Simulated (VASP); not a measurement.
VASP runs on Ta$_{2}$N (space group P-3m1) share one base input (PBE GGA, plane waves, VASP's PBE PAW potentials (set 64)) and change the settings named in each case.

POSCAR:
```
Ta2N
4.869840
  0.6392119659   0.0000000000   0.0000000000
 -0.3196059829   0.5535738340   0.0000000000
  0.0000000000   0.0000000000   1.0000000000
Ta N
2 1
Direct
  0.6666670000   0.3333330000   0.7452900000
  0.3333330000   0.6666670000   0.2547100000
  0.0000000000   0.0000000000   0.0000000000
```

INCAR:
```
EDIFF  =  1E-6   # SCF stop (eV)
LASPH  =  .TRUE.
LWAVE  =  .FALSE.
ISIF  =  2   # forces and stress, cell fixed
SIGMA  =  0.136   # width (eV)
LMAXMIX  =  6   # l cut-off of mixed one-centre charges
LCHARG  =  .FALSE.
NELM  =  100
ENCUT  =  400
PREC  =  Accurate
LREAL  =  .FALSE.   # projection in real space or not
ISMEAR  =  -1
GGA  =  PE   # PBE
SYSTEM  =  Ta2N
ALGO  =  Normal   # blocked Davidson
```

KPOINTS:
```
K-points
0
Gamma
  10 10 6
0 0 0
```

POTCAR, in this order: Ta_pv N (PBE.64 set). Program: vasp_std.

```tsv
change	E(σ→0) (eV/atom)	pressure (GPa)	largest force (eV/Å)	−TS (eV)
base run	-11.4609	-2.48	0.024	-0.0786
GGA = PS	-12.1531	-10.30	0.244	-0.0781
GGA_COMPAT = .FALSE., LNONCOLLINEAR = .TRUE., LSORBIT = .TRUE., MAGMOM = 0.0 0.0 0.0 0.0 0.0 0.0 0.0 0.0 0.0, program vasp_ncl	-11.9211	___	___	___
KPOINTS 2×2×1 Γ-centred mesh	-11.2384	2.40	1.214	-0.1499
```

Task: Complete the blanks.

Result: 
- GGA_COMPAT = .FALSE., LNONCOLLINEAR = .TRUE., LSORBIT = .TRUE., MAGMOM = 0.0 0.0 0.0 0.0 0.0 0.0 0.0 0.0 0.0, program vasp_ncl, pressure (GPa): -2.15
- GGA_COMPAT = .FALSE., LNONCOLLINEAR = .TRUE., LSORBIT = .TRUE., MAGMOM = 0.0 0.0 0.0 0.0 0.0 0.0 0.0 0.0 0.0, program vasp_ncl, largest force (eV/Å): 0.023
- GGA_COMPAT = .FALSE., LNONCOLLINEAR = .TRUE., LSORBIT = .TRUE., MAGMOM = 0.0 0.0 0.0 0.0 0.0 0.0 0.0 0.0 0.0, program vasp_ncl, −TS (eV): -0.0784

Energies of different potentials or functionals have different zeros.  Unless said otherwise, spin-orbit coupling is left out, though it shifts the bands of the heavy elements here. At 400 eV the pressure can carry a Pulay error.

Left out are runs that ran out of time, are held back, or changed the cell or the kind of run, fixed moments of cells without a moment, rows past the twelfth, gaps on odd meshes, pressures of charged cells and columns that move by less than the noise.

The structure comes from a computed database's Ta2N entry; how it stands against other phases isn't given here. The cell was not relaxed at this level. VASP warned that the highest band is occupied, so more bands are needed.
